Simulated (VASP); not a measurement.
The cell holds one HgSe (zinc blende) (110) slab, with vacuum along c, ions free to move until forces fall under 0.03 eV/Å, no reconstruction beyond this cell, dipole correction on. Ionisation potential and electron affinity count from the cell's own band edges, surface states included.

Consider the following.

```yaml
crystal:
  lattice:
    - [6.27045, 0.00000, 0.00000]
    - [0.00000, 4.43388, 0.00000]
    - [0.00000, 0.00000, 33.20535]
  atoms:
    - { symbol: Hg, position: [0.94911, 0.00000, 0.71642] }
    - { symbol: Hg, position: [0.51025, 0.50000, 0.67420] }
    - { symbol: Hg, position: [0.00026, 0.00000, 0.59596] }
    - { symbol: Hg, position: [0.50916, 0.50000, 0.53629] }
    - { symbol: Hg, position: [0.00916, 0.00000, 0.46371] }
    - { symbol: Hg, position: [0.50026, 0.50000, 0.40404] }
    - { symbol: Hg, position: [0.01025, 0.00000, 0.32580] }
    - { symbol: Hg, position: [0.44911, 0.50000, 0.28358] }
    - { symbol: Se, position: [0.26421, 0.00000, 0.66366] }
    - { symbol: Se, position: [0.75414, 0.50000, 0.73984] }
    - { symbol: Se, position: [0.25863, 0.00000, 0.53168] }
    - { symbol: Se, position: [0.75424, 0.50000, 0.60278] }
    - { symbol: Se, position: [0.25424, 0.00000, 0.39722] }
    - { symbol: Se, position: [0.75863, 0.50000, 0.46832] }
    - { symbol: Se, position: [0.25414, 0.00000, 0.26016] }
    - { symbol: Se, position: [0.76421, 0.50000, 0.33634] }
```

All values below come from PBE GGA, VASP's PBE PAW potentials (set 64) (plane waves; VASP). Settings: 400 eV cut-off, 3×5×1 Γ-centred mesh, Gaussian smearing of 0.050 eV, potentials Hg Se.

Slab and bulk use different k-meshes, so the surface energy is good to a few per cent at best. Unless said otherwise, spin-orbit coupling is left out, though it shifts the bands of the heavy elements here.

```
Property                     Result
------------------------  ---------
surface energy            0.14 J/m²
ionisation potential        5.30 eV
electron affinity           5.23 eV
band gap (on the k-mesh)    0.07 eV
```

The cell is a thin slab with vacuum, built from HgSe (zinc blende): (110) face.
